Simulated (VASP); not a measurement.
Output of a VASP run:

**OSZICAR**
```
       N       E                     dE             d eps       ncg     rms          rms(c)
DAV:   1    -0.654744652544E+02   -0.65474E+02   -0.26648E-05   916   0.300E-02    0.480E-03
DAV:   2    -0.654744613013E+02    0.39531E-05   -0.70984E-06   765   0.187E-02    0.181E-03
DAV:   3    -0.654744609816E+02    0.31965E-06   -0.41127E-06   739   0.885E-03    0.138E-03
DAV:   4    -0.654744611051E+02   -0.12347E-06   -0.65646E-07   554   0.452E-03
   1 F= -.65474461E+02 E0= -.65474461E+02  d E =-.865576E-10
```

### OUTCAR
```
------------------------ aborting loop because EDIFF is reached ----------------------------------------
  FORCE on cell =-STRESS in cart. coord.  units (eV):
  Direction    XX          YY          ZZ          XY          YZ          ZX
  --------------------------------------------------------------------------------------
  Total        0.9844871     -2.0455689     -0.0896421      0.0000000      0.0000000      0.0000000
  in kB        3.7960237     -7.8873841     -0.3456454      0.0000000      0.0000000      0.0000000
  external PRESSURE =      -1.4790020 kB  Pullay stress =       0.0000000 kB
  volume of cell :      415.52
      direct lattice vectors                 reciprocal lattice vectors
     4.816412087  0.000000000  0.000000000     0.207623430  0.000000000  0.000000000
     0.000000000  3.405717231  0.000000000     0.000000000  0.293623907  0.000000000
     0.000000000  0.000000000 25.331416572     0.000000000  0.000000000  0.039476671
 POSITION                                       TOTAL-FORCE (eV/Angst)
 -----------------------------------------------------------------------------------
      4.58273      0.00000     16.53985         0.002381      0.000000     -0.005857
      2.46905      1.70286     15.23795        -0.000200      0.000000      0.005841
      0.05814      0.00000     13.50405        -0.008775      0.000000     -0.006470
      2.46634      1.70286     11.82737        -0.008775      0.000000      0.006470
      0.06084      0.00000     10.09346        -0.000200      0.000000     -0.005841
      2.17452      1.70286      8.79156         0.002381      0.000000      0.005857
      1.28875      0.00000     15.22402        -0.001202      0.000000     -0.006762
      3.58139      1.70286     17.09551         0.006270      0.000000      0.002671
      1.26508      0.00000     11.79819         0.001526      0.000000      0.015949
      3.67328      1.70286     13.53323         0.001526      0.000000     -0.015949
      1.17318      0.00000      8.23591         0.006270      0.000000     -0.002671
      3.69696      1.70286     10.10740        -0.001202      0.000000      0.006762
 -----------------------------------------------------------------------------------
    total drift:                               -0.000106     -0.000000      0.000004
  FREE ENERGIE OF THE ION-ELECTRON SYSTEM (eV)
  ---------------------------------------------------
  free  energy   TOTEN  =       -65.4744611051 eV

  energy  without entropy=      -65.4744611050  energy(sigma->0) =      -65.47446111

 total charge

# of ion       s       p       d       tot
------------------------------------------
    1        0.716   1.014   0.000   1.730
    2        0.660   1.112   0.000   1.772
    3        0.660   1.135   0.000   1.795
    4        0.660   1.135   0.000   1.795
    5        0.660   1.112   0.000   1.772
    6        0.716   1.014   0.000   1.730
    7        1.176   1.655   0.087   2.918
    8        1.232   1.556   0.056   2.844
    9        1.175   1.638   0.084   2.898
   10        1.175   1.638   0.084   2.898
   11        1.232   1.556   0.056   2.844
   12        1.176   1.655   0.087   2.918
--------------------------------------------------
tot         11.238  16.220   0.455  27.912
```
(Selected blocks of OUTCAR.)

### POSCAR
```
BAs(110) slab
1
    4.8164120872     0.0000000000     0.0000000000
    0.0000000000     3.4057172306     0.0000000000
    0.0000000000     0.0000000000    25.3314165715
B As
6 6
Direct
  0.9514814091   0.0000000000   0.6529383841
  0.5126327732   0.5000000000   0.6015437321
  0.0120706775   0.0000000000   0.5330947903
  0.5120706775   0.5000000000   0.4669052097
  0.0126327732   0.0000000000   0.3984562679
  0.4514814091   0.5000000000   0.3470616159
  0.2675752730   0.0000000000   0.6009935969
  0.7435801996   0.5000000000   0.6748738578
  0.2626596676   0.0000000000   0.4657533032
  0.7626596676   0.5000000000   0.5342466968
  0.2435801996   0.0000000000   0.3251261422
  0.7675752730   0.5000000000   0.3990064031
```

Question: Reconstruct the remaining input files.

Answer: This is not unique; one that fits is the input of the run itself, PBE GGA, plane waves, VASP's PBE PAW potentials (set 64).

**KPOINTS**
```
Automatic mesh
0
Gamma
4 6 1
0 0 0
```

INCAR:
```
# general
SYSTEM   =  BAs(110) slab
PREC     =  Normal
ENCUT    =  450
LREAL    =  .FALSE.
LASPH    =  .TRUE.

# electronic loop
EDIFF    =  1E-6
NELM     =  100
NELMIN   =  4
ALGO     =  Normal
LMAXMIX  =  4

# smearing
ISMEAR   =  0
SIGMA    =  0.05

# functional
GGA      =  PE

# output
LWAVE    =  .FALSE.
LCHARG   =  .FALSE.
LORBIT   =  11
LVHAR    =  .TRUE.

# other
LDIPOL   =  .TRUE.
IDIPOL   =  3
DIPOL    =  0.5 0.5 0.5
```

POTCAR, in this order: B As (PBE.64 set). Program: vasp_std. Read from the step before: WAVECAR.

At this cut-off the stress carries a Pulay error, which pulls relaxed volumes low.

The cell is a thin slab with vacuum, built from BAs (zinc blende): (110) face.
